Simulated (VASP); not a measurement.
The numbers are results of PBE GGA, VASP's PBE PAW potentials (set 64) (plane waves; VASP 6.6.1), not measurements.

VASP input:

KPOINTS:
```
Automatic mesh
0
Gamma
18 18 18
0 0 0
```

INCAR:
```
# general
SYSTEM   =  VN
PREC     =  Accurate
ENCUT    =  400   # plane-wave cut-off (eV)
LREAL    =  .False.   # projection in real space or not
LASPH    =  .True.

# electronic loop
EDIFF    =  1E-6   # SCF stop (eV)
NELM     =  100
ALGO     =  Normal   # blocked Davidson
LMAXMIX  =  4   # l cut-off of mixed one-centre charges

# smearing
ISMEAR   =  0
SIGMA    =  0.1

# functional
GGA      =  PE   # PBE

# ions
ISIF     =  2   # forces and stress, cell fixed

# output
LWAVE    =  .False.
LCHARG   =  .False.
```

**POSCAR**
```
VN
1
    0.0000000000     2.0700000000     2.0700000000
    2.0700000000     0.0000000000     2.0700000000
    2.0700000000     2.0700000000     0.0000000000
V N
1 1
Direct
  0.0000000000   0.0000000000   0.0000000000
  0.5000000000   0.5000000000   0.5000000000
```

POTCAR, in this order: V_sv N (PBE.64 set). Program: vasp_std.

Output

OSZICAR:
```
       N       E                     dE             d eps       ncg     rms          rms(c)
DAV:   1     0.125500030715E+03    0.12550E+03   -0.87273E+03  5075   0.130E+03
DAV:   2    -0.185019767924E+02   -0.14400E+03   -0.13962E+03  5553   0.383E+02
DAV:   3    -0.245502469073E+02   -0.60483E+01   -0.59692E+01  5578   0.811E+01
DAV:   4    -0.246267735081E+02   -0.76527E-01   -0.76249E-01  5855   0.858E+00
DAV:   5    -0.246278568528E+02   -0.10833E-02   -0.10804E-02  5616   0.852E-01    0.292E+01
DAV:   6    -0.205091920170E+02    0.41187E+01   -0.33063E+01  6345   0.719E+01    0.101E+01
DAV:   7    -0.194545049771E+02    0.10547E+01   -0.87968E+00  5962   0.369E+01    0.943E+00
DAV:   8    -0.193228435938E+02    0.13166E+00   -0.85860E-01  5562   0.136E+01    0.135E+00
DAV:   9    -0.193000516358E+02    0.22792E-01   -0.62840E-02  5632   0.361E+00    0.354E-01
DAV:  10    -0.192990487519E+02    0.10029E-02   -0.54591E-03  5340   0.937E-01    0.316E-01
DAV:  11    -0.192987667113E+02    0.28204E-03   -0.21480E-03  5135   0.626E-01    0.153E-01
DAV:  12    -0.192987363340E+02    0.30377E-04   -0.41839E-04  5120   0.285E-01    0.433E-02
DAV:  13    -0.192987283176E+02    0.80163E-05   -0.29257E-05  5100   0.804E-02    0.580E-03
DAV:  14    -0.192987283438E+02   -0.26160E-07   -0.68667E-07  2960   0.104E-02
   1 F= -.19298728E+02 E0= -.19295012E+02  d E =-.743285E-02
```

### OUTCAR
```
------------------------ aborting loop because EDIFF is reached ----------------------------------------
  FORCE on cell =-STRESS in cart. coord.  units (eV):
  Direction    XX          YY          ZZ          XY          YZ          ZX
  --------------------------------------------------------------------------------------
  Total       -1.0915053     -1.0915053     -1.0915053     -0.0000000     -0.0000000      0.0000000
  in kB      -98.5814906    -98.5814906    -98.5814906     -0.0000000     -0.0000000      0.0000000
  external PRESSURE =     -98.5814906 kB  Pullay stress =       0.0000000 kB
  volume of cell :       17.74
      direct lattice vectors                 reciprocal lattice vectors
     0.000000000  2.070000000  2.070000000    -0.241545894  0.241545894  0.241545894
     2.070000000  0.000000000  2.070000000     0.241545894 -0.241545894  0.241545894
     2.070000000  2.070000000  0.000000000     0.241545894  0.241545894 -0.241545894
  FREE ENERGIE OF THE ION-ELECTRON SYSTEM (eV)
  ---------------------------------------------------
  free  energy   TOTEN  =       -19.2987283438 eV

  energy  without entropy=      -19.2912954976  energy(sigma->0) =      -19.29501192
```
(Selected blocks of OUTCAR.)

OUTCAR:
```
 val. band max:       11.7588877736   @ k =  -0.3333   0.1111   0.0000

 cond. band min:      11.7633800920   @ k =  -0.3333   0.1667   0.0556


 Fermi energy:        11.7614827386

 k-point     1 :       0.0000    0.0000    0.0000
  band No.  band energies     occupation
      1     -53.6589      2.00000
      2     -27.3073      2.00000
      3     -27.3073      2.00000
      4     -27.3073      2.00000
      5      -6.1093      2.00000
      6       9.5599      2.00000
      7       9.5599      2.00000
      8       9.5599      2.00000
      9      10.2636      2.00000
     10      10.2636      2.00000
     11      10.2636      2.00000
     12      11.3052      2.00000
     13      11.3052      2.00000

 k-point     2 :       0.0556    0.0000    0.0000
  band No.  band energies     occupation
      1     -53.6568      2.00000
      2     -27.3218      2.00000
      3     -27.3086      2.00000
      4     -27.3086      2.00000
      5      -6.0473      2.00000
      6       9.0723      2.00000
      7       9.1747      2.00000
      8       9.1747      2.00000
      9      10.3752      2.00000
     10      10.3752      2.00000
     11      10.5729      2.00000
     12      11.6727      1.79082
     13      11.6727      1.79082

 k-point     3 :       0.1111    0.0000    0.0000
  band No.  band energies     occupation
      1     -53.6507      2.00000
      2     -27.3634      2.00000
      3     -27.3125      2.00000
      4     -27.3125      2.00000
      5      -5.8652      2.00000
      6       8.2104      2.00000
      7       8.5065      2.00000
      8       8.5065      2.00000
      9      10.5568      2.00000
     10      10.5568      2.00000
     11      10.9571      2.00000
     12      12.4338      0.00000
     13      12.4338      0.00000

 k-point     4 :       0.1667    0.0000    0.0000
  band No.  band energies     occupation
      1     -53.6412      2.00000
      2     -27.4263      2.00000
      3     -27.3181      2.00000
...
```

At this cut-off the stress carries a Pulay error, which pulls relaxed volumes low.

The structure is a typed VN crystal (Fm-3m). The cell was not relaxed at this level. The run is not spin-polarised, so no magnetic state was tried. VASP warned that the highest band is occupied, so more bands are needed.
